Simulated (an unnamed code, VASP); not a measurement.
# MoS2 in two plane-wave programs, part 3 of 3

One calculation is typed for both programs; each brings its own data sets. How far apart do they land? The cell is taken from a series of runs on this material, whose earlier steps may have relaxed, scaled, displaced or heated it; both programs get it as it stands.

VASP 6.6.1 and the unnamed code.

So far: Starting point; the unnamed code: zone-centre phonons, PBEsol, pair 1; VASP: zone-centre phonons, PBEsol, pair 1; Differences.

## Step 5: unnamed code: zone-centre phonons, PBEsol, pair 2

Level of this step: the unnamed code beside VASP: Kohn-Sham DFT, plane waves, PBEsol (unnamed code).

Second derivatives magnify differences that forces hide, and they need a tight electronic threshold.

The cell is taken from a series of runs on this material, whose earlier steps may have relaxed, scaled, displaced or heated it; both programs get it as it stands.

The input, input.yaml:

```yaml
crystal:
  lattice:
    - [3.112039593, 0.0, 0.0]
    - [-1.5560197965, 2.7220563986, 0.0]
    - [0.0, 0.0, 29.504]
  atoms:
    - { symbol: Mo, position: [0.0, 0.0, 0.3389370933] }
    - { symbol: S, position: [0.33216811, 0.66433622, 0.3930861495] }
    - { symbol: S, position: [0.66783189, 0.33566378, 0.2847880371] }
  periodic: [true, true, false]
kpoints:
  mp_grid: { grid: [15, 15, 1] }
hamiltonian:
  xc: pbesol
  pseudopotentials: { kind: paw, paw: { folder: soft_1 }, xc_functional: pbe }
scf:
  occupations: { method: methfessel_paxton, width: 0.2 }
output:
  eigenvalues: true
phonons:
  method: dfpt
```

Command:

```sh
dft run input.yaml --threads 4 --pin off --max-ram 16384MiB --backend cpu --events-out ev --progress --plain --runs-dir out
```

Numbers of over 12 decimals in the logs are rounded to 6 here.

What it wrote:

```text
[...]
Crystal: 3 atoms, lattice volume = 249.933 Å³
Basis set: ecut = 420 eV, 4851 PW (Γ), exchange–correlation on 48×48×400 points (8 copies of the dense FFT grid, shifted against one another)
Bands: 17, of which v1, the nominal top of the filled ones, is band 13 counted from 1 (12 counted from 0)
Symmetry: 4 space group operations
[...]
k-point 2: bands = [... 9 lower, -7.7929, -7.2759, -6.6197, -6.2940, -4.8918, -4.4912, -2.5576, -1.9003]
  k-point 63: bands = [... 9 lower, -9.2901, -9.0375, -8.0407, -5.4712, -4.9353, -3.2153, -2.9402, -0.9845]
[...]
ASR residual: 4.854e-5 → 0.000e0 eV/Å²; symmetrization residual: 1.631e-5 eV/Å²
[...]
ASR residual per site (eV/Å²): 4.85e-5 1.25e-5 1.19e-5
  Γ frequencies (cm⁻¹): 0.00 0.00 0.00 229.25 238.30 261.68 262.48 360.38 402.08
[...]
[key lines of the parts left out:]
SCF converged after 11 iterations
Free energy (F): -6669.317729 eV
Fermi energy:    -5.077370 eV
```

Wall time 68 s (4 threads of Arm Neoverse V2, shared host); peak memory 1.2 GiB.

## Step 6: VASP: zone-centre phonons, PBEsol, pair 2

The same cell, functional, mesh and smearing now go to VASP, with its own data sets.

The input, INCAR:

```
SYSTEM = MoS2
PREC = Accurate
ENCUT = 500
EDIFF = 1E-08
NELM = 120
ISMEAR = 1
SIGMA = 0.2
LREAL = .FALSE.
ALGO = Normal
GGA = PS
NBANDS = 19
LASPH = .TRUE.
LORBIT = 11
LWAVE = .FALSE.
LCHARG = .FALSE.
ISIF = 2
IBRION = 8
GGA_COMPAT = .FALSE.
NELMDL = -8
KPAR = 2
```

The input, POSCAR:

```
MoS2
1.0
    3.1120395930      0.0000000000      0.0000000000
   -1.5560197965      2.7220563986      0.0000000000
    0.0000000000      0.0000000000     29.5040000000
Mo S
1 2
Direct
    0.0000000000      0.0000000000      0.3389370933
    0.3321681100      0.6643362200      0.3930861495
    0.6678318900      0.3356637800      0.2847880371
```

The input, KPOINTS:

```
Automatic mesh
0
Gamma
15 15 1
0 0 0
```

Potentials, in the order of the species: Mo_sv and S (PBE family, release 64).

Command:

```sh
mpirun -np 2 vasp_std
```

What it wrote:

```text
[banner, memory and clock lines left out]
running    2 mpi-ranks, on    1 nodes
[...]
[... a notice as in an earlier step ...]

 LDA part: xc-table for (Slater+PW92), standard interpolation
 POSCAR, INCAR and KPOINTS ok, starting setup
[...]
entering main loop
       N       E                     dE             d eps       ncg     rms          rms(c)
DAV:   1     0.147597948224E+03    0.14760E+03   -0.12743E+04  3448   0.999E+02
DAV:   2    -0.112413063237E+02   -0.15884E+03   -0.15574E+03  3429   0.216E+02
DAV:   3    -0.239312520201E+02   -0.12690E+02   -0.12563E+02  3302   0.560E+01
DAV:   4    -0.241027954300E+02   -0.17154E+00   -0.17073E+00  3347   0.721E+00
[...]
DAV:  28    -0.225665367939E+02   -0.63702E-07    0.39349E-10  2041   0.702E-05    0.828E-05
DAV:  29    -0.225665368136E+02   -0.19711E-07    0.55497E-10  1657   0.394E-05    0.195E-05
DAV:  30    -0.225665368191E+02   -0.54470E-08    0.61450E-10  1675   0.291E-05
   1 F= -.22566537E+02 E0= -.22565741E+02  d E =-.238864E-02
[...]
RMM:  12    -0.912765638332E-01   -0.79396E-07   -0.13549E-08  4512   0.261E-05    0.543E-06
RMM:  13    -0.912765749544E-01   -0.11121E-07    0.12663E-08  4556   0.134E-05    0.119E-06
RMM:  14    -0.912765738754E-01    0.10790E-08    0.12041E-09  3787   0.882E-06    0.804E-07
 first order change of Fermi-energy   0.15873E-01
 force on displaced ion       2 direction 2 :  -0.000  -5.893   0.073
 Linear response progress:
  Degree of freedom:   6/  6
       N       E                     dE             d eps       ncg     rms          rms(c)
RMM:   1    -0.176618066066E+00   -0.17662E+00   -0.12534E-01  6107   0.188E+00
RMM:   2    -0.158846819055E+00    0.17771E-01   -0.14830E-02  4067   0.622E-01    0.361E-01
RMM:   3    -0.159025814545E+00   -0.17900E-03   -0.94722E-04  3911   0.174E-01    0.251E-01
RMM:   4    -0.159466393345E+00   -0.44058E-03   -0.67969E-04  3788   0.149E-01    0.876E-02
[...]
RMM:  15    -0.159227809605E+00   -0.14320E-06    0.41344E-09  4664   0.584E-05    0.801E-06
RMM:  16    -0.159227833543E+00   -0.23938E-07    0.30509E-08  4428   0.191E-05    0.327E-06
RMM:  17    -0.159227833774E+00   -0.23059E-09    0.36980E-08  4263   0.108E-05    0.175E-06
 first order change of Fermi-energy  -0.50957E+00
 force on displaced ion       2 direction 3 :  -0.000   0.094 -13.364
 Linear response finished
```

OUTCAR, selected parts (step 6):

```text
  Total        0.0770103     -0.5057436     -0.0130620      0.0000000      0.0017834      0.0000000
  in kB        0.4936697     -3.2420358     -0.0837333      0.0000000      0.0114323      0.0000000
  external PRESSURE =      -0.9440331 kB  Pullay stress =       0.0000000 kB

 POSITION                                       TOTAL-FORCE (eV/Angst)
 -----------------------------------------------------------------------------------
      0.00000      0.00000     10.00000         0.000000      0.000000      0.000000
     -0.00000      1.80836     11.59761         0.000000      0.000457      0.002868
      1.55602      0.91370      8.40239         0.000000     -0.000457     -0.002868
 -----------------------------------------------------------------------------------
    total drift:                                0.000000     -0.000000      0.000040

[... 1 part as in an earlier step ...]

[... 1 further part left out ...]
```

## Step 7: Differences

Compared:

| quantity | unnamed code | VASP | difference |
| --- | --- | --- | --- |
| optical mode 1 (cm⁻¹) | 229.2 | 229.6 | -0.17 % |
| optical mode 2 (cm⁻¹) | 238.3 | 238.4 | -0.04 % |
| optical mode 3 (cm⁻¹) | 261.7 | 261.5 | +0.07 % |
| optical mode 4 (cm⁻¹) | 262.5 | 262.3 | +0.06 % |
| optical mode 5 (cm⁻¹) | 360.4 | 360.0 | +0.10 % |
| optical mode 6 (cm⁻¹) | 402.1 | 402.5 | -0.10 % |

Modes are paired by rising frequency, not by their patterns, so a pair may set unlike modes beside each other; they are those without the splitting of longitudinal modes. Where the cell holds vacuum, a pressure given here is an average over it and none of the material.

## Step 8: Results

| Item | Value |
| --- | --- |
| r.m.s. difference of the optical zone-centre modes, each program's sorted by frequency (zone-centre phonons, PBEsol, pair 1) | 0.35 cm⁻¹ |
| r.m.s. difference of the optical zone-centre modes, each program's sorted by frequency (zone-centre phonons, PBEsol, pair 2) | 0.29 cm⁻¹ |

The r.m.s. difference of the optical zone-centre modes, each program's sorted by frequency is 0.35 cm⁻¹ (zone-centre phonons, PBEsol, pair 1). How closely two codes agree says nothing of how well the functional describes the real material.

[Lines on the potential files, build, host, timing and source positions are cut from VASP's logs without a mark.]

[Logs are printed without paths, hosts, clocks, repeated set-up lines and the standing remarks that a program may print on its own settings, such as how far it seeks lower states.]

[Hosts, paths, dates, database ids (printed as entryN), source tags and the programs' standing remarks are cut or masked in the printed files.]

[VASP runs that did not converge can be left out without a line of their own.]
